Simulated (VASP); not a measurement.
Computed with modified Becke-Johnson potential (mBJ), VASP's PBE PAW potentials (set 64) (plane waves; VASP).

A VASP calculation is set up with these files.

### POSCAR
```
ZnCu2GeS4
5.3614760
 -0.4974162026   0.4974162026   1.0000000179
  0.4974162026  -0.4974162026   1.0000000179
  0.4974162026   0.4974162026  -1.0000000179
Zn Cu Ge S
1 2 1 4
direct
  0.0000000000   0.0000000000   0.0000000000
  0.2500000000   0.7500000000   0.5000000000
  0.7500000000   0.2500000000   0.5000000000
  0.5000000000   0.5000000000   0.0000000000
  0.8703366752   0.8703366752   0.4855251102
  0.1296633248   0.6151884350   1.0000000000
  0.3848115650   0.3848115650   0.5144748898
  0.6151884350   0.1296633248   0.0000000000
```

### KPOINTS_OPT
```
k-points along high-symmetry lines
5
Line-mode
Reciprocal
  0.000000   0.000000   0.000000 ! GAMMA
  0.000000   0.000000   0.500000 ! X

  0.000000   0.000000   0.500000 ! X
  0.250000   0.250000   0.250000 ! P

  0.250000   0.250000   0.250000 ! P
  0.000000   0.500000   0.000000 ! N

  0.000000   0.500000   0.000000 ! N
  0.000000   0.000000   0.000000 ! GAMMA

  0.000000   0.000000   0.000000 ! GAMMA
  0.500000   0.500000  -0.500000 ! M

  0.500000   0.500000  -0.500000 ! M
  0.311859   0.688141  -0.311859 ! S

 -0.311859   0.311859   0.311859 ! S_0
  0.000000   0.000000   0.000000 ! GAMMA

  0.000000   0.000000   0.500000 ! X
 -0.123718   0.123718   0.500000 ! R

  0.500000   0.500000  -0.123718 ! G
  0.500000   0.500000  -0.500000 ! M
```

### INCAR
```
# general
SYSTEM  = ZnCu2GeS4
PREC    = Accurate
ENCUT   = 400   # plane-wave cut-off (eV)
LREAL   = .False.   # projection in real space or not
LASPH   = .True.   # aspherical one-centre terms

# electronic loop
EDIFF   = 1E-6   # SCF stop (eV)
NELM    = 200   # most electronic steps
ALGO    = Normal
LMAXMIX = 4
LMIXTAU = .True.

# smearing
ISMEAR  = 0   # Gaussian
SIGMA   = 0.05

# functional
METAGGA = MBJ

# ions
ISIF    = 0

# output
LWAVE   = .False.
LCHARG  = .False.
```

KPOINTS:
```
Automatic mesh
0
Gamma
4 4 4
0 0 0
```

POTCAR, in this order: Zn Cu Ge_d S (PBE.64 set). Program: vasp_std. Read from the step before: WAVECAR.

The resulting files:

File OUTCAR:
```
 ion  position               nearest neighbor table
   1  0.000  0.000  0.000-   5 2.37   6 2.37   8 2.37   7 2.37
   2  0.250  0.750  0.500-   5 2.30   7 2.30   8 2.30   6 2.30
   3  0.750  0.250  0.500-   5 2.30   6 2.30   7 2.30   8 2.30
   4  0.500  0.500  0.000-   5 2.29   6 2.29   7 2.29   8 2.29
   5  0.870  0.870  0.486-   4 2.29   3 2.30   2 2.30   1 2.37
   6  0.130  0.615  0.000-   4 2.29   2 2.30   3 2.30   1 2.37
   7  0.385  0.385  0.514-   4 2.29   3 2.30   2 2.30   1 2.37
   8  0.615  0.130  0.000-   4 2.29   3 2.30   2 2.30   1 2.37
  LATTYP: Found a body centered tetragonal cell.
 ALAT       =     5.3337700644
 C/A-ratio  =     2.0103889112
 Subroutine PRICEL returns:
 Original cell was already a primitive cell.
 Subroutine GETGRP returns: Found  8 space group operations
The static configuration has the point symmetry D_2d.
The dynamic configuration has the point symmetry D_2d.
 Subroutine INISYM returns: Found  8 space group operations
 Subroutine IBZKPT returns following result:
 Found     13 irreducible k-points:

 Following reciprocal coordinates:
            Coordinates               Weight
  0.000000  0.000000  0.000000      1.000000
  0.250000  0.000000 -0.000000      8.000000
  0.500000  0.000000 -0.000000      4.000000
  0.250000  0.250000 -0.000000      8.000000
  0.500000  0.250000  0.000000     16.000000
 -0.250000  0.250000  0.000000      4.000000
  0.500000  0.500000 -0.000000      2.000000
  0.250000  0.250000  0.250000      2.000000
 -0.250000  0.250000  0.250000      4.000000
  0.500000  0.500000  0.250000      4.000000
 -0.250000  0.500000  0.250000      8.000000
 -0.250000 -0.250000  0.250000      2.000000
  0.500000  0.500000  0.500000      1.000000
   k-points           NKPTS =     13   k-points in BZ     NKDIM =     13   number of bands    NBANDS=     43
   number of dos      NEDOS =    301   number of ions     NIONS =      8
   total plane-waves  NPLWV = 110592
   dimension x,y,z NGX =    48 NGY =   48 NGZ =   48
...
```

OSZICAR:
```
       N       E                     dE             d eps       ncg     rms          rms(c)
DAV:   1     0.513969827016E+03    0.51397E+03   -0.83064E+00  1680   0.380E+01    0.101E+01
DAV:   2     0.513111951568E+03   -0.85788E+00   -0.11712E+01  1677   0.569E+01    0.346E+01
DAV:   3     0.512299348834E+03   -0.81260E+00   -0.24619E+00  1516   0.838E+00    0.379E+01
DAV:   4     0.512572584384E+03    0.27324E+00   -0.49709E+00  1673   0.283E+01    0.459E+01
DAV:   5     0.514740291395E+03    0.21677E+01   -0.38991E+00  1717   0.338E+01    0.189E+01
DAV:   6     0.516709810038E+03    0.19695E+01   -0.16695E+00  1452   0.720E+00    0.603E+00
DAV:   7     0.516826225531E+03    0.11642E+00   -0.84551E-02  1334   0.206E+00    0.647E+00
DAV:   8     0.516916057554E+03    0.89832E-01   -0.79116E-03  1537   0.561E-01    0.640E+00
DAV:   9     0.516862523814E+03   -0.53534E-01   -0.48485E-04  1555   0.151E-01    0.669E+00
DAV:  10     0.518292979184E+03    0.14305E+01   -0.71291E-01  1744   0.107E+01    0.400E+00
DAV:  11     0.518519313445E+03    0.22633E+00   -0.14967E-01  1154   0.177E+00    0.402E+00
DAV:  12     0.518535508030E+03    0.16195E-01   -0.62932E-03  1809   0.635E-01    0.439E+00
DAV:  13     0.518493594219E+03   -0.41914E-01   -0.76384E-03  1726   0.123E+00    0.387E+00
DAV:  14     0.518712646113E+03    0.21905E+00   -0.10162E-02  1475   0.836E-01    0.275E+00
DAV:  15     0.519009669429E+03    0.29702E+00   -0.83277E-03  1600   0.104E+00    0.517E+00
DAV:  16     0.519700905614E+03    0.69124E+00   -0.10821E-01  1778   0.428E+00    0.705E+00
DAV:  17     0.519621761689E+03   -0.79144E-01   -0.27437E-02  1563   0.107E+00    0.491E+00
DAV:  18     0.519827657231E+03    0.20590E+00   -0.83080E-03  1827   0.135E+00    0.567E+00
DAV:  19     0.519719516996E+03   -0.10814E+00   -0.24315E-02  1764   0.224E+00    0.310E+00
DAV:  20     0.519766025568E+03    0.46509E-01   -0.11832E-02  1677   0.696E-01    0.260E+00
DAV:  21     0.519684740816E+03   -0.81285E-01   -0.30120E-03  1724   0.833E-01    0.120E+00
DAV:  22     0.519644404246E+03   -0.40337E-01   -0.31588E-03  1766   0.666E-01    0.373E-01
DAV:  23     0.519610593099E+03   -0.33811E-01   -0.83516E-04  1189   0.163E-01    0.285E-01
DAV:  24     0.519642806378E+03    0.32213E-01   -0.51714E-04  1670   0.206E-01    0.290E-01
DAV:  25     0.519640114872E+03   -0.26915E-02   -0.13880E-04  1444   0.764E-02    0.328E-01
DAV:  26     0.519652297045E+03    0.12182E-01   -0.14630E-05  1771   0.417E-02    0.229E-01
DAV:  27     0.519668471030E+03    0.16174E-01   -0.53128E-05  1806   0.763E-02    0.111E-01
DAV:  28     0.519668492491E+03    0.21462E-04   -0.75898E-05  1761   0.967E-02    0.104E-01
DAV:  29     0.519669374970E+03    0.88248E-03   -0.20634E-05  1538   0.366E-02    0.788E-02
DAV:  30     0.519668471594E+03   -0.90338E-03   -0.53980E-06  1418   0.215E-02    0.563E-02
DAV:  31     0.519671421471E+03    0.29499E-02   -0.63730E-06  1464   0.231E-02    0.691E-02
DAV:  32     0.519673152628E+03    0.17312E-02   -0.13945E-06   695   0.762E-03    0.536E-02
DAV:  33     0.519677587139E+03    0.44345E-02   -0.11372E-06   622   0.142E-02    0.838E-03
DAV:  34     0.519677952787E+03    0.36565E-03   -0.61431E-07   610   0.564E-03    0.513E-03
DAV:  35     0.519677840138E+03   -0.11265E-03   -0.24293E-07   607   0.424E-03    0.643E-03
DAV:  36     0.519677980350E+03    0.14021E-03   -0.77135E-08   601   0.484E-03    0.404E-03
DAV:  37     0.519678921863E+03    0.94151E-03   -0.13784E-07   595   0.312E-03    0.199E-03
DAV:  38     0.519678770869E+03   -0.15099E-03   -0.49136E-08   595   0.304E-03    0.721E-04
DAV:  39     0.519678704629E+03   -0.66240E-04   -0.42716E-08   595   0.135E-03    0.138E-03
DAV:  40     0.519678637194E+03   -0.67436E-04   -0.16883E-08   595   0.175E-03    0.175E-03
DAV:  41     0.519678412220E+03   -0.22497E-03   -0.83383E-09   595   0.864E-04    0.278E-03
DAV:  42     0.519678550430E+03    0.13821E-03   -0.36337E-09   595   0.591E-04    0.103E-03
DAV:  43     0.519678569445E+03    0.19014E-04   -0.39256E-09   589   0.414E-04    0.733E-04
DAV:  44     0.519678569352E+03   -0.92714E-07   -0.11046E-09   586   0.303E-04
   1 F= 0.51967857E+03 E0= 0.51967857E+03  d E =-.501321E-19
       N       E                     dE             ncg
       N       E                     dE             ncg
       N       E                     dE             ncg
       N       E                     dE             ncg
```

File OUTCAR:
```
------------------------ aborting loop because EDIFF is reached ----------------------------------------
  volume of cell :      152.53
      direct lattice vectors                 reciprocal lattice vectors
    -2.666885032  2.666885032  5.361476096     0.000000000  0.187484647  0.093257900
     2.666885032 -2.666885032  5.361476096     0.187484647  0.000000000  0.093257900
     2.666885032  2.666885032 -5.361476096     0.187484647  0.187484647  0.000000000
  FREE ENERGIE OF THE ION-ELECTRON SYSTEM (eV)
  ---------------------------------------------------
  free  energy   TOTEN  =       519.6785693521 eV

  energy  without entropy=      519.6785693521  energy(sigma->0) =      519.67856935

     CMBJ =    1.0000

     CMBJA=   -0.0120

     CMBJB=    1.0230

     CMBJE=    0.5000

    CMBJ =    1.2768
```
(Selected blocks of OUTCAR.)

**OUTCAR**
```
 val. band max:        5.2335572019   @ k =   0.0000   0.0000   0.0000

 cond. band min:       6.1172672519   @ k =   0.0000   0.0000   0.0000


 Fermi energy:         5.5388161035

 k-point     1 :       0.0000    0.0000    0.0000
  band No.  band energies     occupation
      1     -21.1879      2.00000
      2     -21.1876      2.00000
      3     -21.1725      2.00000
      4     -21.0992      2.00000
      5     -21.0891      2.00000
      6     -10.0859      2.00000
      7      -8.4868      2.00000
      8      -8.4453      2.00000
      9      -8.4452      2.00000
     10      -3.8422      2.00000
     11      -2.0842      2.00000
     12      -2.0386      2.00000
     13      -2.0377      2.00000
     14      -1.8620      2.00000
     15      -1.8055      2.00000
     16      -0.6478      2.00000
     17      -0.4439      2.00000
     18       0.1273      2.00000
     19       0.1285      2.00000
     20       0.1780      2.00000
     21       0.7617      2.00000
     22       1.2308      2.00000
     23       1.2310      2.00000
     24       1.6281      2.00000
     25       1.8845      2.00000
     26       1.8855      2.00000
     27       3.6154      2.00000
     28       3.6968      2.00000
     29       3.7352      2.00000
     30       3.7372      2.00000
     31       3.8571      2.00000
     32       3.8764      2.00000
     33       3.9293      2.00000
     34       4.9633      2.00000
     35       5.2324      2.00000
     36       5.2336      2.00000
     37       6.1173      0.00000
     38       7.7597      0.00000
     39       9.1279      0.00000
     40       9.2753      0.00000
     41       9.2832      0.00000
     42       9.5064      0.00000
     43      10.7443      0.00000

 k-point     2 :       0.2500    0.0000   -0.0000
  band No.  band energies     occupation
      1     -21.1880      2.00000
      2     -21.1876      2.00000
      3     -21.1726      2.00000
      4     -21.0992      2.00000
      5     -21.0891      2.00000
...
```

mBJ is a potential without an energy functional, so only the levels count.

The structure comes from a computed database's ZnCu2GeS4 entry (I-42m); how it stands against other phases isn't given here. It was relaxed first. The cell's shape comes from a PBE relaxation.
